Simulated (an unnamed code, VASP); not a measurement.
## Ti2NO2 (Ti2NO2 MXene bilayer, AA): VASP beside the unnamed code

Aim: how closely do two programs agree when they are given the same cell, functional and k mesh? The structure shown is the start of the unnamed-code relaxation below; VASP solves that cell, so the two are compared at the walk's first step.

Calculated with the unnamed code; plane waves, with VASP 6.6.1 beside it; PBE with D3(BJ).

## (1) The structure

The cell holds 10 atoms: 4 O, 4 Ti and 2 N. Its edges and angles: a = 3.029 Å, b = 3.029 Å, c = 55.632 Å, α = 90.0°, β = 90.0°, γ = 120.0°. Vacuum lies along c.

As a file:

```cif
data_structure
_symmetry_space_group_name_H-M 'P 1'
_symmetry_Int_Tables_number 1
_cell_length_a 3.0287
_cell_length_b 3.0287
_cell_length_c 55.6317
_cell_angle_alpha 90.000
_cell_angle_beta 90.000
_cell_angle_gamma 120.000
_cell_volume 441.95
loop_
_atom_site_label
_atom_site_type_symbol
_atom_site_fract_x
_atom_site_fract_y
_atom_site_fract_z
_atom_site_occupancy
O1 O 0.33333 0.66667 0.38917 1
O2 O 0.66667 0.33333 0.47394 1
O3 O 0.33333 0.66667 0.52606 1
O4 O 0.66667 0.33333 0.61083 1
Ti5 Ti 0.66667 0.33333 0.41007 1
Ti6 Ti 0.33333 0.66667 0.45303 1
Ti7 Ti 0.66667 0.33333 0.54697 1
Ti8 Ti 0.33333 0.66667 0.58993 1
N9 N 0.00000 0.00000 0.43155 1
N10 N 0.00000 0.00000 0.56845 1
```

## (2) the unnamed code: relaxation, PBE with D3(BJ)

The unnamed code runs on its default PAW (the set named soft_2) files.

The two programs are compared at the cell with which this relaxation starts, whose forces are those of its first step.

Contents of input.yaml:

```yaml
crystal:
  lattice:
    - [3.02874, 0.0, 0.0]
    - [-1.51437, 2.6229657815, 0.0]
    - [0.0, 0.0, 55.6316826707]
  atoms:
    - { symbol: O, position: [0.3333333333, 0.6666666667, 0.3891667295] }
    - { symbol: Ti, position: [0.6666666667, 0.3333333333, 0.4100695766], spin: 1.0 }
    - { symbol: "N", position: [0.0, 0.0, 0.4315512225] }
    - { symbol: Ti, position: [0.3333333333, 0.6666666667, 0.4530328685], spin: 1.0 }
    - { symbol: O, position: [0.6666666667, 0.3333333333, 0.4739357156] }
    - { symbol: O, position: [0.3333333333, 0.6666666667, 0.5260642844] }
    - { symbol: Ti, position: [0.6666666667, 0.3333333333, 0.5469671315], spin: 1.0 }
    - { symbol: "N", position: [0.0, 0.0, 0.5684487775] }
    - { symbol: Ti, position: [0.3333333333, 0.6666666667, 0.5899304234], spin: 1.0 }
    - { symbol: O, position: [0.6666666667, 0.3333333333, 0.6108332705] }
  periodic: [true, true, false]
magnetization:
  spin_polarized: true
kpoints:
  mp_grid: { grid: [12, 12, 1] }
hamiltonian:
  xc: pbe
  dispersion: d3bj
scf:
  occupations: { method: fermi_dirac, width: 0.05 }
  convergence: { dr2_threshold: 1.0e-09 }
relax:
  f_tol: 0.004
  max_steps: 90
  cell: {}
output:
  write_potential: true
  write_density: true
  volumetric_format: npy
```

Command:

```console
dft run input.yaml --threads 4 --pin off --max-ram 12288MiB --backend cpu --events-out ev --progress --plain --runs-dir out
```

Numbers of over 12 decimals in the logs are rounded to 6 here.

The log of the run:

```text
Warning: relax.cell: scf.convergence.dr2_threshold = 1e-9 eV is looser than the 2.00519726773e-10 eV advised for a relaxation that steers and ends on the stress (1e-10 eV for each atom of the cell: 10, times the square of relax.cell.stress_2d_tol = 0.05 N/m over 22.3 Å (the atoms' height at the walk's start and 5 Å past either face), 2.239e-2 GPa, over a crystal's default 0.05). What an SCF threshold leaves in a stress goes as its square root, and in the free energy as the threshold itself, and one threshold admits the most on a small cell: [figures from the program's tests cut] Set scf.convergence.dr2_threshold to 2.00519726773e-10 eV or tighter. [rest of the remark cut]
Engine: dft, x86_64-unknown-linux-gnu
Pseudopotentials: kind: paw
Pseudopotential: O, paw, valence charge 6, recommended cutoff 420 eV (normal), O.paw
Pseudopotential: Ti, paw, valence charge 12, recommended cutoff 420 eV (normal), Ti.paw
Pseudopotential: N, paw, valence charge 5, recommended cutoff 420 eV (normal), N.paw
Functional definition: PBE
  parameter kappa = 0.804
  parameter beta = 0.066725
  exchange = pbe_x(kappa = kappa, mu = beta*pi^2/3)
  correlation = pbe_c(beta = beta)
Crystal: 10 atoms, lattice volume = 441.954 Å³
Basis set: ecut = 420 eV, 8513 PW (Γ), exchange–correlation on 48×48×750 points (8 copies of the dense FFT grid, shifted against one another)
Bands: 53, of which v1, the nominal top of the filled ones, is band 41 counted from 1 (40 counted from 0)
Symmetry: 12 space group operations
Space group: P-3m1 (ITA 164), of the structure as read, at distance tolerance 7.6e-5 Å
Magnetic group: BNS 164.85 (UNI 1315), of the structure as read, at distance tolerance 7.6e-5 Å
k-points: 19 of 144
Non-local potential: O, projectors of the file, l = 0: 2, l = 1: 2, l = 2: 1
Non-local potential: Ti, projectors of the file, l = 0: 3, l = 1: 2, l = 2: 3, l = 3: 1
Non-local potential: N, projectors of the file, l = 0: 2, l = 1: 2, l = 2: 1
PAW form: soft (Blöchl's): semilocal exchange-correlation on the pseudo side does not see the compensation charge
PAW one-centre angular grid: O, 110 points (default); XC on 64 Gauss nodes
PAW one-centre angular grid: Ti, 590 points (default); XC on 64 Gauss nodes
PAW one-centre angular grid: N, 110 points (default); XC on 64 Gauss nodes
Initial density: superposition of atomic densities (neutral atoms: chi_scale 0, normalization atom)
Starting moments: Σ|m| = 4 μB on 4 of 10 sites
Initial wavefunctions: pseudopotential atomic-orbital guess
Functional: x = pbe(κ = 0.804, μ = 0.219515), c = pbe(β = 0.066725)
SCF iter   1: F=—  HF=-13062.695063 eV  |F-HF|=—  |Δ(HF+E_count)|=         —  Δρ=5.74e-2 (↑5.74e-2 ↓4.43e-2)  dr2=5.15e1  dr2_m=9.78e-1  M=1.299 μB ∫|m|=1.622 μB  β_m=0.30  ethr=3.10e-3  ⟨swp⟩=11.0  Hψ=11605  notcnv=0  defer=3
Mixer restart at iter 1: flushing history
preconditioner: auto → LDOS  [metal: Δε(μ)=0.006 eV  Ē_g=10.795 eV  σ=0.050 eV  W_gap=0.03  n_scr=36 (ndim 8)  ℏωp=12.5 eV  f_vac=0.723  D(μ)=3.40/eV (n_scr^D=20)]
spin=Collinear: LDOS preconditioning applied to the charge; magnetization (m = ρ↑ − ρ↓) channel mixes plain (no charge-response kernel on spin).
SCF iter   2: F=—  HF=-13053.474155 eV  |F-HF|=—  |Δ(HF+E_count)|=    9.22e0  Δρ=2.90e-2 (↑2.90e-2 ↓1.94e-2)  dr2=1.20e1  dr2_m=4.59e-1  M=1.185 μB ∫|m|=1.578 μB  β_m=0.42  ethr=3.10e-3  ⟨swp⟩=6.0  Hψ=6639  notcnv=0  defer=150
SCF iter   3: F=—  HF=-13051.086567 eV  |F-HF|=—  |Δ(HF+E_count)|=    2.39e0  Δρ=8.33e-3 (↑8.20e-3 ↓8.33e-3)  dr2=2.62e-1  dr2_m=1.05e-1  M=0.939 μB ∫|m|=1.308 μB  β_m=0.52  ethr=3.10e-3  ⟨swp⟩=5.1  Hψ=5772  notcnv=0  defer=142
SCF iter   4: F=—  HF=-13051.422122 eV  |F-HF|=—  |Δ(HF+E_count)|=         —  Δρ=7.41e-3 (↑7.41e-3 ↓5.24e-3)  dr2=9.49e-2  dr2_m=1.39e-1  M=0.306 μB ∫|m|=0.547 μB  β_m=0.52  ethr=3.20e-4  ⟨swp⟩=5.1  Hψ=4835  notcnv=0  defer=111
SCF iter   5: F=—  HF=-13051.404278 eV  |F-HF|=—  |Δ(HF+E_count)|=   1.78e-2  Δρ=3.32e-3 (↑3.32e-3 ↓2.81e-3)  dr2=6.98e-3  dr2_m=3.64e-2  M=0.203 μB ∫|m|=0.365 μB  β_m=0.76  ethr=1.16e-4  ⟨swp⟩=3.0  Hψ=3770  notcnv=0  defer=111
SCF iter   6: F=—  HF=-13051.408772 eV  |F-HF|=—  |Δ(HF+E_count)|=   4.49e-3  Δρ=1.19e-3 (↑3.87e-4 ↓1.19e-3)  dr2=8.34e-3  dr2_m=1.58e-3  M=0.059 μB ∫|m|=0.111 μB  β_m=0.74  ethr=8.51e-6  ⟨swp⟩=3.4  Hψ=5205  notcnv=0  defer=111
[...]
basis re-selected at this cell: Δ(F+E_penalty+E_count) = +3.708e-4 eV, ΔP = -0.005 N/m vs the last step (what re-selecting the basis moved, of the pressure what is left beyond the Pulay correction that the steps carried, after the strain that the cell walked since its last selection, with what the two solves' SCF thresholds leave and, on support functions, any second-order correction that the steps lacked; it is no m [...]
WARN: The output density's exchange-correlation potential varies sharply where the density is thin. Do not read a vacuum level from v_tot or v_xc, or from such a field of the output density. On a cell that repeats whose density bears no net charge and no dipole along the vacuum's axis use v_es (v_loc + v_h of the components); under efield.dipole_correction with no amplitude use v_es + v_field, which holds any externa [...]
SCF converged after 4 iterations
Magnetization: 0.0000 μB (41.0000 up, 41.0000 down)
Absolute magnetization: 0.0000 μB (∫|ρ↑−ρ↓|, with the PAW one-centre terms)
Spin contamination: 0.0000 ħ² per cell (⟨S²⟩ above its minimum at these occupations)
Per-site moments (μB) at R_I (Å): [(2.8289054282889725e-7, 0.810462), (3.3631563425909733e-6, 0.810462), (-4.560151753007651e-7, 0.879672), (3.422286667250917e-6, 0.808329), (2.7424430646415574e-7, 0.808329), (2.742443064761419e-7, 0.808329), (3.422286667298294e-6, 0.808329), (-4.5601517528643446e-7, 0.879672), (3.3631563425249403e-6, 0.810462), (2.828905428541313e-7, 0.810462)]
Free energy (F): -13053.219705 eV
Harris-Foulkes:  -13053.219705 eV  (|F-HF|=5.80e-10)
Internal energy: -13053.164080 eV  (E = F + TS)
E sigma→0 (E₀):  -13053.191892 eV
Entropy (-TS):   -0.055626 eV (-5.563 meV/atom)
Fermi energy:    -5.764214 eV
--- Per-component energies (eV) ---
  E_band       = -2155.242979
  E_kinetic    = 2060.110818
  E_local      = -763165.339638  (includes V_loc(G=0)·N_el)
  E_nonlocal   = 300.908789
  E_hartree    = 380264.844413
  E_xc         = -812.327078
  E_vxc        = -1026.865795  (∫ρ·V_xc dr)
  E_paw        = -5070.369780  (= ΣΔE_a)
  E_vpaw       = -853.757949  (= ΣTr[D̂ρ^β])
  E_aug_tail   = 0.010578  (compensation charges beyond the density's cutoff)
  E_ewald      = 373371.748755
  E_disp       = -2.750936  (pairwise vdW)
  E_smearing   = -0.055626  (= −TS)
  E_closure    = -0.000000  (closes the sum)
  Σ components = -13053.219705   (vs F -13053.219705, Δ=0.00e0)
--- Forces (eV/Å), atoms counted from 1 ---
  atom   1  O     -0.00000000    -0.00000000    -0.00027028
  atom   2  Ti     0.00000000    -0.00000000     0.00049002
  atom   3  N      0.00000000     0.00000000     0.00010406
  atom   4  Ti     0.00000000     0.00000000    -0.00077536
  atom   5  O      0.00000000     0.00000000     0.00061965
  atom   6  O     -0.00000000    -0.00000000    -0.00061965
  atom   7  Ti    -0.00000000    -0.00000000     0.00077536
  atom   8  N     -0.00000000     0.00000000    -0.00010406
  atom   9  Ti     0.00000000     0.00000000    -0.00049002
  atom  10  O      0.00000000     0.00000000     0.00027028
  max |Σ_I F_I| component: 2.31e-17 eV/Å
--- 2D stress c σ (N/m, compression-positive) ---
       -0.005401       0.000000      -0.000000
        0.000000      -0.005401       0.000000
       -0.000000       0.000000      -0.000000
  P = ½ c Tr σ = -0.0054 N/m
--- Band table (eV; the first three rows and the last of 38) ---
  k-point 0 ↑: bands = [... 37 lower, -8.0652, -8.0410, -8.0410, -5.7447, -5.7447, -5.7345, -5.7345, -4.9877, ... 8 higher]
  k-point 1 ↑: bands = [... 37 lower, -8.3100, -8.2811, -8.1623, -5.6632, -5.6353, -5.4916, -5.4742, -5.1416, ... 8 higher]
  k-point 2 ↑: bands = [... 37 lower, -8.7386, -8.3460, -8.2125, -5.8393, -5.7611, -5.1057, -5.0824, -4.9106, ... 8 higher]
  k-point 18 ↓: bands = [... 37 lower, -9.6572, -9.4313, -9.4313, -5.1886, -5.1827, -4.7944, -4.7944, -4.7366, ... 8 higher]
  the weakly bound empty levels are not read free of the cell's end (no_gap_told)
--- Relaxed structure (9 steps of the walk, 9 accepted, 2 SCFs on fresh bases) ---
  F+E_penalty+E_count = -13053.21970533 eV   max|allowed force component| = 7.754e-4 eV/Å   (the final SCF, on the basis selected at the relaxed cell)
  cell:  # Å, volume = 427.8696 Å³
    - [2.980090, 0, 0]
    - [-1.490045, 2.580833, 0]
    - [0, 0, 55.6316826707]
  atoms:
    - { symbol: O, position: [0.333333, 0.666667, 0.399210] }
    - { symbol: Ti, position: [0.666667, 0.333333, 0.416263] }
    - { symbol: N, position: [1.5006692031613644e-17, 0, 0.438910] }
    - { symbol: Ti, position: [0.333333, 0.666667, 0.461590] }
    - { symbol: O, position: [0.666667, 0.333333, 0.478449] }
    - { symbol: O, position: [0.333333, 0.666667, 0.521551] }
    - { symbol: Ti, position: [0.666667, 0.333333, 0.538410] }
    - { symbol: N, position: [-1.5006692031613816e-17, 0, 0.561090] }
    - { symbol: Ti, position: [0.333333, 0.666667, 0.583737] }
    - { symbol: O, position: [0.666667, 0.333333, 0.600790] }
```

It took 2.4 min on 4 threads of Intel Xeon Platinum 8488C (Sapphire Rapids), shared host; peak memory 1.5 GiB.

(Part 1 of 2 ends here.)

[Lines on the potential files, build, host, timing and source positions are cut from VASP's logs without a mark.]

[Logs are printed without paths, hosts, clocks, repeated set-up lines and the standing remarks that a program may print on its own settings, such as how far it seeks lower states.]

[Hosts, paths, dates, database ids (printed as entryN), source tags and the programs' standing remarks are cut or masked in the printed files.]

[VASP runs that did not converge can be left out without a line of their own.]
